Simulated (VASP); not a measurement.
These are r2SCAN meta-GGA, VASP's PBE PAW potentials (set 64) (plane waves; VASP) values and carry that method's errors.

VASP input:

POSCAR:
```
MoS2
1
    1.5911340454    -2.7559247268     0.0000000000
    1.5911340454     2.7559247268     0.0000000000
    0.0000000000     0.0000000000    12.7656669070
Mo S
2 4
Direct
  0.3333330000   0.6666670000   0.2500000000
  0.6666670000   0.3333330000   0.7500000000
  0.3333330000   0.6666670000   0.8716702779
  0.6666670000   0.3333330000   0.3716702779
  0.6666670000   0.3333330000   0.1283297221
  0.3333330000   0.6666670000   0.6283297221
```

File KPOINTS:
```
Automatic mesh
0
Gamma
8 8 2
0 0 0
```

### INCAR
```
ALGO = Normal
EDIFF = 1E-6
EDIFFG = -0.02
ENCUT = 500
IBRION = 2
ISIF = 3
ISMEAR = 0
LASPH = .TRUE.
LCHARG = .FALSE.
LMAXMIX = 4
LMIXTAU = .TRUE.
LREAL = .FALSE.
LWAVE = .FALSE.
METAGGA = R2SCAN
NELM = 100
NSW = 40
PREC = Accurate
SIGMA = 0.05
SYSTEM = MoS2
```

POTCAR, in this order: Mo_sv S (PBE.64 set). Program: vasp_std.

What VASP printed:

OSZICAR:
```
...
DAV:   5    -0.109430437748E+03   -0.17530E-01   -0.17523E-01  1599   0.196E+00    0.383E+01
DAV:   6    -0.990747705481E+02    0.10356E+02   -0.23658E+01  1425   0.324E+01    0.135E+01
DAV:   7    -0.942368094228E+02    0.48380E+01   -0.69114E+00  1402   0.138E+01    0.672E+00
DAV:   8    -0.922712315626E+02    0.19656E+01   -0.19594E+00  1607   0.832E+00    0.397E+00
DAV:   9    -0.910058679979E+02    0.12654E+01   -0.23144E-01  1478   0.354E+00    0.162E+00
DAV:  10    -0.902681851377E+02    0.73768E+00   -0.27892E-01  1619   0.377E+00    0.472E-01
DAV:  11    -0.902101990732E+02    0.57986E-01   -0.10449E-02  1500   0.663E-01    0.533E-01
DAV:  12    -0.901521539138E+02    0.58045E-01   -0.31596E-03  1436   0.413E-01    0.592E-01
DAV:  13    -0.900439373267E+02    0.10822E+00   -0.33552E-01  1303   0.357E+00    0.847E-01
DAV:  14    -0.900611130158E+02   -0.17176E-01   -0.83213E-03  1568   0.537E-01    0.712E-01
DAV:  15    -0.900718957411E+02   -0.10783E-01   -0.20073E-03  1485   0.317E-01    0.670E-01
DAV:  16    -0.900720112348E+02   -0.11549E-03   -0.54255E-05  1483   0.382E-02    0.670E-01
DAV:  17    -0.900801192300E+02   -0.81080E-02   -0.14068E-02  1282   0.813E-01    0.582E-01
DAV:  18    -0.900810800014E+02   -0.96077E-03   -0.33433E-03  1324   0.444E-01    0.510E-01
DAV:  19    -0.900817982848E+02   -0.71828E-03   -0.77054E-04  1516   0.192E-01    0.363E-01
DAV:  20    -0.900818022199E+02   -0.39351E-05   -0.19896E-04  1380   0.991E-02    0.278E-01
DAV:  21    -0.900817398546E+02    0.62365E-04   -0.11085E-04  1422   0.701E-02    0.187E-01
DAV:  22    -0.900817878034E+02   -0.47949E-04   -0.64173E-05  1436   0.537E-02    0.882E-02
DAV:  23    -0.900817786991E+02    0.91043E-05   -0.34719E-05  1454   0.416E-02    0.285E-02
DAV:  24    -0.900817950028E+02   -0.16304E-04   -0.14281E-05  1304   0.231E-02    0.249E-02
DAV:  25    -0.900818001217E+02   -0.51188E-05   -0.81206E-06  1394   0.168E-02    0.509E-02
DAV:  26    -0.900818029261E+02   -0.28045E-05   -0.25147E-06  1114   0.132E-02    0.545E-02
DAV:  27    -0.900818032938E+02   -0.36764E-06   -0.28390E-06  1227   0.973E-03
   1 F= -.90081803E+02 E0= -.90081803E+02  d E =-.900818E+02
       N       E                     dE             d eps       ncg     rms          rms(c)
DAV:   1    -0.900956770199E+02   -0.13874E-01   -0.37410E-01  1296   0.496E+00    0.126E+00
DAV:   2    -0.900830462067E+02    0.12631E-01   -0.76096E-02  1409   0.185E+00    0.419E-01
DAV:   3    -0.900809500026E+02    0.20962E-02   -0.11818E-02  1505   0.492E-01    0.163E-01
DAV:   4    -0.900807044797E+02    0.24552E-03   -0.19202E-03  1338   0.275E-01    0.761E-02
DAV:   5    -0.900811045459E+02   -0.40007E-03   -0.34855E-04  1610   0.127E-01    0.698E-02
DAV:   6    -0.900814979854E+02   -0.39344E-03   -0.26102E-04  1536   0.101E-01    0.310E-02
DAV:   7    -0.900815121606E+02   -0.14175E-04   -0.71355E-05  1578   0.632E-02    0.887E-03
DAV:   8    -0.900815592800E+02   -0.47119E-04   -0.43400E-05  1537   0.490E-02    0.682E-03
DAV:   9    -0.900815666524E+02   -0.73724E-05   -0.34850E-06  1186   0.136E-02    0.158E-03
DAV:  10    -0.900815666821E+02   -0.29750E-07   -0.34525E-07   858   0.480E-03
   2 F= -.90081567E+02 E0= -.90081567E+02  d E =0.236612E-03
       N       E                     dE             d eps       ncg     rms          rms(c)
DAV:   1    -0.900869199588E+02   -0.53533E-02   -0.13087E-01  1310   0.293E+00    0.757E-01
DAV:   2    -0.900824312411E+02    0.44887E-02   -0.25579E-02  1402   0.108E+00    0.248E-01
DAV:   3    -0.900817903617E+02    0.64088E-03   -0.38895E-03  1505   0.284E-01    0.923E-02
DAV:   4    -0.900816846636E+02    0.10570E-03   -0.66419E-04  1338   0.164E-01    0.469E-02
DAV:   5    -0.900818599999E+02   -0.17534E-03   -0.11587E-04  1596   0.766E-02    0.430E-02
DAV:   6    -0.900820169671E+02   -0.15697E-03   -0.92075E-05  1523   0.615E-02    0.178E-02
DAV:   7    -0.900820282608E+02   -0.11294E-04   -0.24337E-05  1571   0.367E-02    0.486E-03
DAV:   8    -0.900820465882E+02   -0.18327E-04   -0.13074E-05  1523   0.276E-02    0.400E-03
DAV:   9    -0.900820473270E+02   -0.73881E-06   -0.10546E-06   851   0.769E-03
   3 F= -.90082047E+02 E0= -.90082047E+02  d E =-.244033E-03
       N       E                     dE             d eps       ncg     rms          rms(c)
DAV:   1    -0.900829252469E+02   -0.87866E-03   -0.36794E-02  1317   0.126E+00    0.216E-01
DAV:   2    -0.900823147866E+02    0.61046E-03   -0.39173E-03  1424   0.420E-01    0.116E-01
DAV:   3    -0.900823128972E+02    0.18894E-05   -0.28541E-04  1529   0.887E-02    0.525E-02
DAV:   4    -0.900822891924E+02    0.23705E-04   -0.88004E-05  1380   0.523E-02    0.359E-02
DAV:   5    -0.900823106765E+02   -0.21484E-04   -0.14960E-05  1352   0.322E-02    0.190E-02
DAV:   6    -0.900823142521E+02   -0.35755E-05   -0.33091E-05  1516   0.327E-02    0.725E-03
DAV:   7    -0.900823209867E+02   -0.67347E-05   -0.10183E-05  1514   0.218E-02    0.182E-03
DAV:   8    -0.900823213098E+02   -0.32305E-06   -0.97869E-07   788   0.819E-03
   4 F= -.90082321E+02 E0= -.90082321E+02  d E =-.273983E-03
       N       E                     dE             d eps       ncg     rms          rms(c)
DAV:   1    -0.900829088105E+02   -0.58782E-03   -0.30595E-02  1310   0.115E+00    0.197E-01
DAV:   2    -0.900824012363E+02    0.50757E-03   -0.32474E-03  1410   0.383E-01    0.105E-01
DAV:   3    -0.900824016129E+02   -0.37656E-06   -0.23408E-04  1536   0.807E-02    0.479E-02
DAV:   4    -0.900823822288E+02    0.19384E-04   -0.73041E-05  1345   0.475E-02    0.326E-02
DAV:   5    -0.900824002052E+02   -0.17976E-04   -0.12554E-05  1338   0.295E-02    0.173E-02
DAV:   6    -0.900824031594E+02   -0.29541E-05   -0.27734E-05  1495   0.300E-02    0.660E-03
DAV:   7    -0.900824087465E+02   -0.55871E-05   -0.84525E-06  1338   0.200E-02    0.171E-03
DAV:   8    -0.900824089817E+02   -0.23520E-06   -0.81647E-07   774   0.737E-03
   5 F= -.90082409E+02 E0= -.90082409E+02  d E =-.361655E-03
       N       E                     dE             d eps       ncg     rms          rms(c)
DAV:   1    -0.900832432982E+02   -0.83455E-03   -0.29057E-02  1256   0.112E+00    0.208E-01
DAV:   2    -0.900826522952E+02    0.59100E-03   -0.43837E-03  1399   0.425E-01    0.126E-01
DAV:   3    -0.900826093474E+02    0.42948E-04   -0.33944E-04  1349   0.103E-01    0.474E-02
DAV:   4    -0.900825865575E+02    0.22790E-04   -0.12756E-04  1410   0.560E-02    0.210E-02
DAV:   5    -0.900825995202E+02   -0.12963E-04   -0.14485E-05  1479   0.281E-02    0.150E-02
DAV:   6    -0.900826063666E+02   -0.68464E-05   -0.59241E-06  1221   0.187E-02    0.529E-03
DAV:   7    -0.900826078545E+02   -0.14879E-05   -0.22508E-06   794   0.118E-02    0.147E-03
DAV:   8    -0.900826072528E+02    0.60162E-06   -0.10388E-06   669   0.802E-03
   6 F= -.90082607E+02 E0= -.90082607E+02  d E =-.198271E-03
       N       E                     dE             d eps       ncg     rms          rms(c)
DAV:   1    -0.900888081814E+02   -0.62003E-02   -0.26075E-01  1256   0.336E+00    0.626E-01
DAV:   2    -0.900835239144E+02    0.52843E-02   -0.39730E-02  1399   0.128E+00    0.379E-01
DAV:   3    -0.900830850133E+02    0.43890E-03   -0.31103E-03  1343   0.311E-01    0.143E-01
DAV:   4    -0.900828890793E+02    0.19593E-03   -0.11558E-03  1410   0.168E-01    0.630E-02
DAV:   5    -0.900830064753E+02   -0.11740E-03   -0.12995E-04  1472   0.839E-02    0.446E-02
DAV:   6    -0.900830876535E+02   -0.81178E-04   -0.51998E-05  1414   0.549E-02    0.160E-02
DAV:   7    -0.900830997264E+02   -0.12073E-04   -0.22390E-05  1421   0.358E-02    0.518E-03
DAV:   8    -0.900831038240E+02   -0.40976E-05   -0.99847E-06  1456   0.233E-02    0.372E-03
DAV:   9    -0.900831085959E+02   -0.47720E-05   -0.17535E-06   842   0.107E-02    0.137E-03
DAV:  10    -0.900831074704E+02    0.11255E-05   -0.46592E-07   648   0.502E-03    0.819E-04
DAV:  11    -0.900831082774E+02   -0.80700E-06   -0.11875E-07   641   0.228E-03
   7 F= -.90083108E+02 E0= -.90083108E+02  d E =-.699296E-03
```

**OUTCAR**
```
------------------------ aborting loop because EDIFF is reached ----------------------------------------
  FORCE on cell =-STRESS in cart. coord.  units (eV):
  Direction    XX          YY          ZZ          XY          YZ          ZX
  --------------------------------------------------------------------------------------
  Total       -0.0975004     -0.0975003      0.1114524      0.0000000      0.0000000     -0.0000000
  in kB       -1.3842070     -1.3842068      1.5822834      0.0000000      0.0000000     -0.0000000
  external PRESSURE =      -0.3953768 kB  Pullay stress =       0.0000000 kB
  volume of cell :      112.85
      direct lattice vectors                 reciprocal lattice vectors
     1.593548198 -2.760106160 -0.000000000     0.313765219 -0.181152452 -0.000000000
     1.593548198  2.760106160  0.000000000     0.313765219  0.181152452 -0.000000000
     0.000000000  0.000000000 12.829057169    -0.000000000 -0.000000000  0.077948051
 POSITION                                       TOTAL-FORCE (eV/Angst)
 -----------------------------------------------------------------------------------
      1.59355      0.92004      3.20726         0.000000     -0.000000      0.000000
      1.59355     -0.92004      9.62179         0.000000      0.000000      0.000000
      1.59355      0.92004     11.17361        -0.000000     -0.000000     -0.007977
      1.59355     -0.92004      4.75908         0.000000     -0.000000     -0.007977
      1.59355     -0.92004      1.65545         0.000000      0.000000      0.007977
      1.59355      0.92004      8.06998        -0.000000      0.000000      0.007977
 -----------------------------------------------------------------------------------
    total drift:                                0.000235      0.001620     -0.000029
  FREE ENERGIE OF THE ION-ELECTRON SYSTEM (eV)
  ---------------------------------------------------
  free  energy   TOTEN  =       -90.0831082774 eV

  energy  without entropy=      -90.0831082774  energy(sigma->0) =      -90.08310828

 reached required accuracy - stopping structural energy minimisation
```
(Selected blocks of OUTCAR.)

CONTCAR:
```
MoS2
   1.00000000000000
     1.5935481977671468   -2.7601061600775632   -0.0000000000000000
     1.5935481977671468    2.7601061600775632    0.0000000000000000
     0.0000000000000000    0.0000000000000000   12.8290571688195847
  Mo              S
     2     4
Direct
     0.3333330000000032    0.6666669999999968    0.2500000000000000
     0.6666669999999968    0.3333330000000032    0.7500000000000000
     0.3333330000000032    0.6666669999999968    0.8709611005417452
     0.6666669999999968    0.3333330000000032    0.3709611005417454
     0.6666669999999968    0.3333330000000032    0.1290388994582546
     0.3333330000000032    0.6666669999999968    0.6290388994582548
```

File OUTCAR:
```
 val. band max:        6.6467709522   @ k =   0.0000   0.0000   0.0000

 cond. band min:       7.9346589496   @ k =   0.2500   0.1250   0.0000


 Fermi energy:         6.9696920469

 k-point     1 :       0.0000    0.0000    0.0000
  band No.  band energies     occupation
      1     -56.7732      2.00000
      2     -56.7732      2.00000
      3     -30.1835      2.00000
      4     -30.1834      2.00000
      5     -29.9787      2.00000
      6     -29.9787      2.00000
      7     -29.9787      2.00000
      8     -29.9787      2.00000
      9      -8.8221      2.00000
     10      -8.6661      2.00000
     11      -7.4773      2.00000
     12      -7.2113      2.00000
     13      -0.2085      2.00000
     14       0.5297      2.00000
     15       3.2189      2.00000
     16       3.2189      2.00000
     17       3.2265      2.00000
     18       3.2265      2.00000
     19       3.3881      2.00000
     20       4.3599      2.00000
     21       4.3600      2.00000
     22       4.3853      2.00000
     23       4.3854      2.00000
     24       5.1557      2.00000
     25       5.7098      2.00000
     26       6.6468      2.00000
     27       8.9552      0.00000
     28       8.9553      0.00000
     29       8.9709      0.00000
     30       8.9709      0.00000
     31       9.1728      0.00000

 k-point     2 :       0.1250    0.0000    0.0000
  band No.  band energies     occupation
      1     -56.7672      2.00000
      2     -56.7672      2.00000
      3     -30.1716      2.00000
      4     -30.1715      2.00000
      5     -30.0380      2.00000
      6     -30.0379      2.00000
      7     -29.9921      2.00000
      8     -29.9921      2.00000
      9      -8.5857      2.00000
     10      -8.4322      2.00000
     11      -7.3763      2.00000
     12      -7.1288      2.00000
     13       0.0533      2.00000
     14       0.7813      2.00000
     15       2.7367      2.00000
     16       2.7577      2.00000
     17       2.8606      2.00000
...
```

The compound is MoS2 in the 2H layered structure. This run relaxes it without a dispersion correction, which the weak binding between layers calls for, and stops with a stress of 1.6 kB left along c, so the layer spacing is only roughly settled. The band edges are those on the 8 8 2 mesh, which misses K and may miss the lowest conduction state between Γ and K, so the true gap at this level can be smaller. Symmetry was kept, so distortions that lower it aren't found.
